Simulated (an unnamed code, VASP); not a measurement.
## GaP (GaP(110)): VASP beside the unnamed code

Wanted: the spread between two codes on one cell, functional and k mesh. The structure shown is the end of the VASP relaxation below.

Calculated with the unnamed code; plane waves, with VASP 6.6.1 beside it; single point at PBE and band structure at PBE.

### 1. Set-up

The cell holds 18 atoms: 9 Ga and 9 P. Its edges and angles: a = 4.070 Å, b = 5.755 Å, c = 31.387 Å, α = 90.0°, β = 90.0°, γ = 90.0°. It derives from GaP. As first built, before any earlier steps moved the atoms: 9 layers, strained by +4 % in the plane. Vacuum lies along c.

### 2. VASP: relaxation, PBE

This run makes the geometry at which the two programs are then compared.

Lines of VASP's logs that name or quote its potential files are left out.

Input file INCAR:

```
SYSTEM = GaP
PREC = Normal
ENCUT = 320
EDIFF = 1E-05
NELM = 120
ISMEAR = 0
SIGMA = 0.03
LREAL = Auto
ALGO = Fast
GGA = PE
NBANDS = 54
LORBIT = 11
LWAVE = .FALSE.
LCHARG = .FALSE.
KPAR = 2
NCORE = 2
IBRION = 2
NSW = 60
ISIF = 2
EDIFFG = -0.03
POTIM = 0.4
MAXMIX = 40
IDIPOL = 3
LDIPOL = .TRUE.
DIPOL = 0.5 0.5 0.5
```

Input file POSCAR:

```
GaP
1.0
    4.0695860214      0.0000000000      0.0000000000
    0.0000000000      5.7552637447      0.0000000000
    0.0000000000      0.0000000000     31.3868102032
Ga P
9 9
Direct
    0.0000000000      0.0000000000      0.2548841400
    0.5000000000      0.5000000000      0.3161631000
    0.0000000000      0.0000000000      0.3774420700
    0.5000000000      0.5000000000      0.4387210300
    0.0000000000      0.0000000000      0.5000000000
    0.5000000000      0.5000000000      0.5612789700
    0.0000000000      0.0000000000      0.6225579300
    0.5000000000      0.5000000000      0.6838369000
    0.0000000000      0.0000000000      0.7451158600
    0.0000000000      0.7500000000      0.3161631000
    0.5000000000      0.2500000000      0.2548841400
    0.0000000000      0.7500000000      0.4387210300
    0.5000000000      0.2500000000      0.3774420700
    0.0000000000      0.7500000000      0.5612789700
    0.5000000000      0.2500000000      0.5000000000
    0.0000000000      0.7500000000      0.6838369000
    0.5000000000      0.2500000000      0.6225579300
    0.5000000000      0.2500000000      0.7451158600
```

Input file KPOINTS:

```
Automatic mesh
0
Gamma
6 4 1
0 0 0
```

PAW data sets: Ga and P (PBE family, release 64).

Command:

```
> mpirun -np 4 vasp_std
```

Numbers of over 12 decimals in the logs are rounded to 6 here.

The log of the run:

```text
[banner, memory and clock lines left out]
running    4 mpi-ranks, on    1 nodes
 distrk:  each k-point on    2 cores,    2 groups
 distr:  one band on    2 cores,    1 groups

 POSCAR found type information on POSCAR GaP
 POSCAR found :  2 types and      18 ions
 LDA part: xc-table for (Slater+PW92), standard interpolation
 POSCAR, INCAR and KPOINTS ok, starting setup
 FFT: planning ... GRIDC
 FFT: planning ... GRID_SOFT
 FFT: planning ... GRID
 WAVECAR not read
 entering main loop
       N       E                     dE             d eps       ncg     rms          rms(c)
DAV:   1     0.294297778664E+03    0.29430E+03   -0.18914E+04  1296   0.693E+02
DAV:   2    -0.441067619923E+02   -0.33840E+03   -0.32590E+03  1734   0.153E+02
DAV:   3    -0.793561426601E+02   -0.35249E+02   -0.34775E+02  1584   0.506E+01
DAV:   4    -0.808272786890E+02   -0.14711E+01   -0.14668E+01  1840   0.118E+01
DAV:   5    -0.808731594144E+02   -0.45881E-01   -0.45854E-01  1736   0.196E+00    0.134E+01
RMM:   6    -0.780222329164E+02    0.28509E+01   -0.41475E+00  1296   0.434E+00    0.782E+00
RMM:   7    -0.778078304318E+02    0.21440E+00   -0.42253E+00  1296   0.433E+00    0.259E+00
RMM:   8    -0.777151574466E+02    0.92673E-01   -0.74083E-01  1297   0.224E+00    0.645E-01
RMM:   9    -0.776930937522E+02    0.22064E-01   -0.62871E-02  1332   0.811E-01    0.276E-01
RMM:  10    -0.776966192468E+02   -0.35255E-02   -0.23731E-02  1521   0.395E-01    0.222E-01
RMM:  11    -0.776966579428E+02   -0.38696E-04   -0.61084E-03  1299   0.204E-01    0.817E-02
RMM:  12    -0.776971719180E+02   -0.51398E-03   -0.13704E-03  1365   0.112E-01    0.535E-02
RMM:  13    -0.776973647456E+02   -0.19283E-03   -0.37711E-04  1444   0.535E-02    0.320E-02
RMM:  14    -0.776976191713E+02   -0.25443E-03   -0.29799E-04  1283   0.369E-02    0.229E-02
RMM:  15    -0.776976270556E+02   -0.78844E-05   -0.49976E-05  1010   0.180E-02
   1 F= -.77697627E+02 E0= -.77697627E+02  d E =-.776976E+02
[... from here on, the cycles between the ionic steps are left out ...]
   2 F= -.78288378E+02 E0= -.78288378E+02  d E =-.590751E+00
   3 F= -.78673834E+02 E0= -.78673834E+02  d E =-.976207E+00
  11 F= -.79259459E+02 E0= -.79259459E+02  d E =-.209119E-01
  12 F= -.79269161E+02 E0= -.79269161E+02  d E =-.970218E-02
  13 F= -.79270334E+02 E0= -.79270334E+02  d E =-.108753E-01
  14 F= -.79274885E+02 E0= -.79274885E+02  d E =-.455045E-02
  15 F= -.79274496E+02 E0= -.79274496E+02  d E =-.416167E-02
  16 F= -.79275969E+02 E0= -.79275969E+02  d E =-.563513E-02
  17 F= -.79279927E+02 E0= -.79279927E+02  d E =-.395787E-02
  18 F= -.79282133E+02 E0= -.79282133E+02  d E =-.616349E-02
  19 F= -.79284762E+02 E0= -.79284762E+02  d E =-.262859E-02
  20 F= -.79285645E+02 E0= -.79285645E+02  d E =-.351226E-02
 curvature:  -4.08 expect dE=-0.206E-02 dE for cont linesearch -0.303E-05
 trial: gam= 0.29942 g(F)=  0.505E-03 g(S)=  0.000E+00 ort = 0.719E-04 (trialstep = 0.180E+01)
 search vector abs. value=  0.117E-02
 bond charge predicted
       N       E                     dE             d eps       ncg     rms          rms(c)
DAV:   1    -0.792860425299E+02   -0.40159E-03   -0.41520E-02  1436   0.589E-01    0.104E-01
RMM:   2    -0.792862050787E+02   -0.16255E-03   -0.27635E-03  1296   0.182E-01    0.897E-02
RMM:   3    -0.792863007934E+02   -0.95715E-04   -0.39623E-04  1305   0.788E-02    0.694E-02
RMM:   4    -0.792863089988E+02   -0.82054E-05   -0.14477E-04  1321   0.409E-02    0.438E-02
RMM:   5    -0.792863080168E+02    0.98195E-06   -0.30930E-05   969   0.197E-02
  21 F= -.79286308E+02 E0= -.79286308E+02  d E =-.662772E-03
 trial-energy change:   -0.000663  1 .order   -0.000623   -0.000951   -0.000295
 step:   2.3529(harm=  2.6152)  dis= 0.00546  next Energy=   -79.286354 (dE=-0.709E-03)
 reached required accuracy - stopping structural energy minimisation
```

OUTCAR, selected parts (step 2):

```text
ion  position               nearest neighbor table
   1  0.000  0.000  0.255-  10 2.40  11 2.49  11 2.49
   2  0.500  0.500  0.316-  11 2.40  13 2.40  10 2.49  10 2.49
   3  0.000  0.000  0.377-  12 2.40  10 2.40  13 2.49  13 2.49
   4  0.500  0.500  0.439-  13 2.40  15 2.40  12 2.49  12 2.49
   5  0.000  0.000  0.500-  12 2.40  14 2.40  15 2.49  15 2.49
   6  0.500  0.500  0.561-  17 2.40  15 2.40  14 2.49  14 2.49
   7  0.000  0.000  0.623-  14 2.40  16 2.40  17 2.49  17 2.49
   8  0.500  0.500  0.684-  18 2.40  17 2.40  16 2.49  16 2.49
   9  0.000  0.000  0.745-  16 2.40  18 2.49  18 2.49
  10  0.000  0.750  0.316-   1 2.40   3 2.40   2 2.49   2 2.49
  11  0.500  0.250  0.255-   2 2.40   1 2.49   1 2.49
  12  0.000  0.750  0.439-   3 2.40   5 2.40   4 2.49   4 2.49
  13  0.500  0.250  0.377-   4 2.40   2 2.40   3 2.49   3 2.49
  14  0.000  0.750  0.561-   7 2.40   5 2.40   6 2.49   6 2.49
  15  0.500  0.250  0.500-   4 2.40   6 2.40   5 2.49   5 2.49
  16  0.000  0.750  0.684-   9 2.40   7 2.40   8 2.49   8 2.49
  17  0.500  0.250  0.623-   6 2.40   8 2.40   7 2.49   7 2.49
  18  0.500  0.250  0.745-   8 2.40   9 2.49   9 2.49

  LATTYP: Found a simple orthorhombic cell.
 ALAT       =     4.0695860214
 B/A-ratio  =     1.4142135624
 C/A-ratio  =     7.7125314561

 Subroutine GETGRP returns: Found  4 space group operations
 (whereof  4 operations were pure point group operations)

The static configuration has the point symmetry C_2v.

 Found     12 irreducible k-points:

   k-points           NKPTS =     12   k-points in BZ     NKDIM =     12   number of bands    NBANDS=     54

   dimension x,y,z NGX =    18 NGY =   28 NGZ =  140
   dimension x,y,z NGXF=    36 NGYF=   56 NGZF=  280

   ENCUT  =  320.0 eV  23.52 Ry    4.85 a.u.   5.94  8.39 45.78*2*pi/ulx,y,z

   NELECT =      72.0000    total number of electrons

 k-points in reciprocal lattice and weights: Automatic mesh
   0.00000000  0.00000000  0.00000000       0.042
   0.16666667  0.00000000  0.00000000       0.083
   0.33333333  0.00000000  0.00000000       0.083
   0.50000000  0.00000000  0.00000000       0.042
   0.00000000  0.25000000  0.00000000       0.083
   0.16666667  0.25000000  0.00000000       0.167
   0.33333333  0.25000000  0.00000000       0.167
   0.50000000  0.25000000  0.00000000       0.083
   0.00000000  0.50000000  0.00000000       0.042
   0.16666667  0.50000000  0.00000000       0.083
   0.33333333  0.50000000  0.00000000       0.083
   0.50000000  0.50000000  0.00000000       0.042

 dipolmoment           0.000000      0.000000     -0.000000 electrons x Angstroem

 average (electrostatic) potential at core
       1 -18.3415       2 -18.0887       3 -18.1976       4 -18.1563       5 -18.1765
       6 -18.1563       7 -18.1976       8 -18.0887       9 -18.3415      10 -89.0832
      11 -88.6358      12 -89.0940      13 -89.0311      14 -89.0940      15 -89.0579
      16 -89.0832      17 -89.0311      18 -88.6358

 E-fermi :  -0.9818

 k-point     1 :       0.0000    0.0000    0.0000
  band No.  band energies     occupation
    ...
     32      -1.4870      2.00000
     33      -1.3166      2.00000
     34      -1.2890      2.00000
     35      -1.2381      2.00000
     36      -1.1521      2.00000
     37       0.0641      0.00000
     38       0.4721      0.00000
     39       0.4726      0.00000
     40       0.7127      0.00000
     41       0.8526      0.00000
    ...

 k-point     2 :       0.1667    0.0000    0.0000
  band No.  band energies     occupation
    ...
     32      -2.1814      2.00000
     33      -1.9681      2.00000
     34      -1.8099      2.00000
     35      -1.5459      2.00000
     36      -1.2216      2.00000
     37       1.0941      0.00000
     38       1.2708      0.00000
     39       1.3820      0.00000
     40       1.6286      0.00000
     41       1.6537      0.00000
    ...

 k-point     3 :       0.3333    0.0000    0.0000
  band No.  band energies     occupation
    ...
     32      -2.5871      2.00000
     33      -2.5119      2.00000
     34      -2.0773      2.00000
     35      -1.7358      2.00000
     36      -1.4244      2.00000
     37       0.5339      0.00000
     38       0.6754      0.00000
     39       0.9326      0.00000
     40       1.2439      0.00000
     41       1.4435      0.00000
    ...

  Total      -18.2684072    -11.9045714     -0.5908946      0.0000000      0.0000000      0.0000000
  in kB      -39.8151742    -25.9454796     -1.2878284      0.0000000      0.0000000      0.0000000
  external PRESSURE =     -22.3494941 kB  Pullay stress =       0.0000000 kB

  energy-cutoff  :      320.00
  volume of cell :      735.13
      direct lattice vectors                 reciprocal lattice vectors
     4.069586021  0.000000000  0.000000000     0.245725240  0.000000000  0.000000000
     0.000000000  5.755263745  0.000000000     0.000000000  0.173753983  0.000000000
     0.000000000  0.000000000 31.386810203     0.000000000  0.000000000  0.031860517

 POSITION                                       TOTAL-FORCE (eV/Angst)
 -----------------------------------------------------------------------------------
      0.00000      0.35217      8.47321         0.000000      0.000194     -0.010007
      2.03479      2.82681      9.85143        -0.000000      0.010316      0.014554
      4.06959      5.72411     11.85959         0.000000      0.000466     -0.003134
      2.03479      2.83884     13.75800         0.000000     -0.003931      0.017592
      0.00000      5.72401     15.69341         0.000000      0.016160      0.000000
      2.03479      2.83884     17.62881         0.000000     -0.003931     -0.017592
      0.00000      5.72411     19.52722         0.000000      0.000466      0.003134
      2.03479      2.82681     21.53538         0.000000      0.010316     -0.014554
      0.00000      0.35217     22.91360         0.000000      0.000194      0.010007
      0.00000      4.21821      9.92118         0.000000      0.003654     -0.005644
      2.03479      1.47578      7.85516         0.000000     -0.003568      0.011333
      0.00000      4.24768     13.77081         0.000000     -0.011481      0.013795
      2.03479      1.38379     11.82762         0.000000     -0.009165      0.006867
      4.06959      4.24768     17.61601        -0.000000     -0.011481     -0.013795
      2.03479      1.37741     15.69341         0.000000      0.010869      0.000000
      0.00000      4.21821     21.46563        -0.000000      0.003654      0.005644
      2.03479      1.38379     19.55919         0.000000     -0.009165     -0.006867
      2.03479      1.47578     23.53165         0.000000     -0.003568     -0.011333
 -----------------------------------------------------------------------------------
    total drift:                               -0.000000      0.009899     -0.000006

  FREE ENERGIE OF THE ION-ELECTRON SYSTEM (eV)
  ---------------------------------------------------
  free  energy   TOTEN  =       -79.2863080168 eV

  energy  without entropy=      -79.2863080168  energy(sigma->0) =      -79.28630802

 reached required accuracy - stopping structural energy minimisation

 vacuum level on the upper side and lower side of the slab         4.054         4.054

 total charge
# of ion       s       p       d       tot
------------------------------------------
    1        1.132   0.987   0.110   2.228
    2        1.059   1.112   0.138   2.309
    3        1.059   1.107   0.130   2.297
    4        1.061   1.114   0.134   2.308
    5        1.060   1.112   0.133   2.305
    6        1.061   1.114   0.134   2.308
    7        1.059   1.107   0.130   2.297
    8        1.059   1.112   0.138   2.309
    9        1.132   0.987   0.110   2.228
   10        1.035   1.462   0.000   2.497
   11        1.072   1.398   0.000   2.470
   12        1.032   1.462   0.000   2.494
   13        1.034   1.458   0.000   2.492
   14        1.032   1.462   0.000   2.494
   15        1.032   1.463   0.000   2.494
   16        1.035   1.462   0.000   2.497
   17        1.034   1.458   0.000   2.492
   18        1.072   1.398   0.000   2.470
--------------------------------------------------
tot         19.059  22.772   1.157  42.988

[... 3 further parts left out ...]
```

The data set Ga keeps the semicore shell frozen, which is cheaper and a little less accurate.

[end of part 1 of 3]

[Lines on the potential files, build, host, timing and source positions are cut from VASP's logs without a mark.]

[Logs are printed without paths, hosts, clocks, repeated set-up lines and the standing remarks that a program may print on its own settings, such as how far it seeks lower states.]

[Hosts, paths, dates, database ids (printed as entryN), source tags and the programs' standing remarks are cut or masked in the printed files.]
